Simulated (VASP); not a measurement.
VASP runs on CuI (zinc blende with its atoms slightly displaced, space group P1) share one base input (PBE GGA, plane waves, VASP's PBE PAW potentials (set 64)) and change the settings named in each case.

**INCAR**
```
SYSTEM = CuI
PREC = Accurate
ENCUT = 300
EDIFF = 1E-6
NELM = 100
ALGO = Normal
LREAL = .FALSE.
LASPH = .TRUE.
ISMEAR = -1
SIGMA = 0.01
GGA = PE
LMAXMIX = 4
LWAVE = .FALSE.
LCHARG = .FALSE.
ISIF = 2
```

POSCAR:
```
CuI
1
    0.0000000000     3.0250000000     3.0250000000
    3.0250000000     0.0000000000     3.0250000000
    3.0250000000     3.0250000000     0.0000000000
Cu I
1 1
Direct
  0.0034750000   0.0012650000   0.0005600000
  0.2465250000   0.2487350000   0.2494400000
```

KPOINTS:
```
Automatic
0
G
6 6 6
```

POTCAR, in this order: Cu I (PBE.64 set). Program: vasp_std.

| change | E(σ→0) (eV/atom) | pressure (GPa) |
|---|---|---|
| base run | -2.7786 | 0.15 |
| GGA removed, POTCAR Cu I (LDA.64 set) | -3.4624 | -4.44 |
| GGA_COMPAT = .FALSE., LNONCOLLINEAR = .TRUE., LSORBIT = .TRUE., MAGMOM = 0.0 0.0 0.0 0.0 0.0 0.0, program vasp_ncl | -2.8437 | 0.21 |
| KPOINTS 5×5×5 Γ-centred mesh | -2.7752 | 0.16 |
| LDAU = .TRUE., LDAUJ = 0 0, LDAUL = 2 -1, LDAUTYPE = 2, LDAUU = 4.0 0 | -2.2262 | 0.95 |
 Energies of different potentials or functionals have different zeros.

The structure is a typed CuI crystal. The cell was not relaxed at this level, its atoms were moved at random.
